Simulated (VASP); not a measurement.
A VASP calculation is set up with these files.

### INCAR
```
SYSTEM = SrTe
PREC = Accurate
ENCUT = 400
EDIFF = 1E-3
NELM = 100
ALGO = Normal
LREAL = .FALSE.
LASPH = .TRUE.
ISMEAR = 0
SIGMA = 0.05
GGA = PE
LMAXMIX = 4
LWAVE = .FALSE.
LCHARG = .FALSE.
ISIF = 3
IBRION = 2
NSW = 40
EDIFFG = -0.001
```

File POSCAR:
```
SrTe
1
    0.0000000000     3.3966000000     3.3966000000
    3.3966000000     0.0000000000     3.3966000000
    3.3966000000     3.3966000000     0.0000000000
Sr Te
1 1
Direct
 -0.0103044221   0.0103044221   0.0250250250
  0.5000000000   0.5000000000   0.5000000000
```

### KPOINTS
```
Automatic mesh
0
Gamma
5 5 5
0 0 0
```

POTCAR, in this order: Sr_sv Te (PBE.64 set). Program: vasp_std.

The resulting files:

standard output:
```
...
 ZBRENT: interpolating
 opt :  31.3118  next Energy=    -8.264185 (dE= 0.217E-03)
 bond charge predicted
       N       E                     dE             d eps       ncg     rms          rms(c)
DAV:   1    -0.826363064110E+01    0.19443E-03   -0.17537E-02   968   0.102E+00    0.103E-01
DAV:   2    -0.826348922663E+01    0.14141E-03   -0.30778E-04  1204   0.148E-01
  34 F= -.82634892E+01 E0= -.82634892E+01  d E =0.912833E-03
 curvature:  -0.06 expect dE=-0.225E-03 dE for cont linesearch -0.133E-03
 ZBRENT: interpolating
 opt :  29.0180  next Energy=    -8.264122 (dE= 0.280E-03)
 bond charge predicted
       N       E                     dE             d eps       ncg     rms          rms(c)
DAV:   1    -0.826360637545E+01    0.24266E-04   -0.19493E-03  1036   0.331E-01    0.445E-02
DAV:   2    -0.826358899925E+01    0.17376E-04   -0.42509E-05   824   0.547E-02
  35 F= -.82635890E+01 E0= -.82635890E+01  d E =0.813060E-03
 curvature:  -0.01 expect dE=-0.225E-04 dE for cont linesearch -0.145E-04
 ZBRENT: accuracy reached
 trial: gam= 0.00000 g(F)=  0.343E-04 g(S)=  0.153E-02 ort =-0.803E-04 (trialstep = 0.277E-01)
 search vector abs. value=  0.157E-02
 bond charge predicted
       N       E                     dE             d eps       ncg     rms          rms(c)
DAV:   1    -0.826361930625E+01   -0.12931E-04   -0.68428E-05   624   0.667E-02    0.122E-02
DAV:   2    -0.826361855660E+01    0.74965E-06   -0.71919E-06   604   0.211E-02
  36 F= -.82636186E+01 E0= -.82636186E+01  d E =-.295574E-04
 ZBRENT: can't locate minimum, use default step
 trial-energy change:   -0.000030  1 .order   -0.000040   -0.000043   -0.000036
 step:   0.1110(harm=  0.1563)  dis= 0.00008  next Energy=    -8.263711 (dE=-0.122E-03)
 bond charge predicted
       N       E                     dE             d eps       ncg     rms          rms(c)
DAV:   1    -0.826374336792E+01   -0.12406E-03   -0.10724E-03  1064   0.250E-01    0.368E-02
DAV:   2    -0.826371718394E+01    0.26184E-04   -0.49908E-05   652   0.606E-02
  37 F= -.82637172E+01 E0= -.82637172E+01  d E =-.128185E-03
 curvature:  -0.07 expect dE=-0.109E-03 dE for cont linesearch -0.107E-03
 ZBRENT: increasing intervall
 opt :   0.2774  next Energy=    -8.264024 (dE=-0.435E-03)
 bond charge predicted
       N       E                     dE             d eps       ncg     rms          rms(c)
DAV:   1    -0.826402417535E+01   -0.28081E-03   -0.42280E-03  1048   0.491E-01    0.782E-02
DAV:   2    -0.826390353890E+01    0.12064E-03   -0.26786E-04  1132   0.133E-01
  38 F= -.82639035E+01 E0= -.82639035E+01  d E =-.314540E-03
 curvature:  -0.20 expect dE=-0.520E-03 dE for cont linesearch -0.486E-03
 ZBRENT: increasing intervall
 opt :   0.6103  next Energy=    -8.264694 (dE=-0.111E-02)
 bond charge predicted
       N       E                     dE             d eps       ncg     rms          rms(c)
DAV:   1    -0.826469433987E+01   -0.67016E-03   -0.16596E-02  1020   0.981E-01    0.153E-01
DAV:   2    -0.826422232485E+01    0.47202E-03   -0.98355E-04  1252   0.255E-01
  39 F= -.82642223E+01 E0= -.82642223E+01  d E =-.633326E-03
 curvature:  -0.32 expect dE=-0.172E-02 dE for cont linesearch -0.149E-02
 ZBRENT: increasing intervall
 opt :   1.2760  next Energy=    -8.266513 (dE=-0.292E-02)
 bond charge predicted
       N       E                     dE             d eps       ncg     rms          rms(c)
DAV:   1    -0.826657179167E+01   -0.18775E-02   -0.66599E-02  1048   0.197E+00    0.307E-01
DAV:   2    -0.826469293085E+01    0.18789E-02   -0.39111E-03  1232   0.510E-01    0.186E-01
DAV:   3    -0.826396400680E+01    0.72892E-03   -0.22110E-03  1680   0.307E-01
  40 F= -.82639640E+01 E0= -.82639640E+01  d E =-.375008E-03
 curvature:  -0.49 expect dE=-0.999E-04 dE for cont linesearch -0.179E-04
 ZBRENT: extrapolating
 opt :   1.3406  next Energy=    -8.263972 (dE=-0.383E-03)
```

File OUTCAR:
```
------------------------ aborting loop because EDIFF is reached ----------------------------------------
  FORCE on cell =-STRESS in cart. coord.  units (eV):
  Direction    XX          YY          ZZ          XY          YZ          ZX
  --------------------------------------------------------------------------------------
  Total        0.0087717      0.0126067      0.0177925     -0.0595994      0.0000000      0.0000000
  in kB        0.1858496      0.2671031      0.3769772     -1.2627606      0.0000000      0.0000000
  external PRESSURE =       0.2766433 kB  Pullay stress =       0.0000000 kB
  volume of cell :       75.62
      direct lattice vectors                 reciprocal lattice vectors
     0.009171495  3.356249130  3.356248558    -0.149368465  0.149384004  0.148975855
     3.356575065  0.009147342  3.356248558     0.149368465 -0.149384004  0.148975855
     3.365746559  3.365396472  0.000000000     0.148556481  0.148569875 -0.148975855
 POSITION                                       TOTAL-FORCE (eV/Angst)
 -----------------------------------------------------------------------------------
      0.07086      3.38293      3.35625        -0.011075     -0.008743      0.000000
      3.42278      3.38844      3.35625         0.011075      0.008743      0.000000
 -----------------------------------------------------------------------------------
    total drift:                               -0.000186     -0.000113     -0.000000
  FREE ENERGIE OF THE ION-ELECTRON SYSTEM (eV)
  ---------------------------------------------------
  free  energy   TOTEN  =        -8.2639640068 eV

  energy  without entropy=       -8.2639640068  energy(sigma->0) =       -8.26396401
```
(Selected blocks of OUTCAR.)

Read the log: what went wrong, and how is it fixed?

The cause: EDIFF is too loose for the force threshold. The run did not converge; its last values are not results. Against the sound run, the energy per atom (σ→0) hardly moves; the pressure rises by 0.03 GPa; the largest force goes up by 0.014 eV/Å; the band gap drops by 0.03 eV; the volume falls by 0.5 %. To mend it, set EDIFF = 1E-7.

The mended run (PBE GGA, plane waves, VASP's PBE PAW potentials (set 64)) converges, and its OSZICAR ends with
```
  20 F= -.82644141E+01 E0= -.82644141E+01  d E =-.142743E-06
```

The compound is SrTe in the rock salt structure. In the starting cell atoms are displaced from their ideal sites.
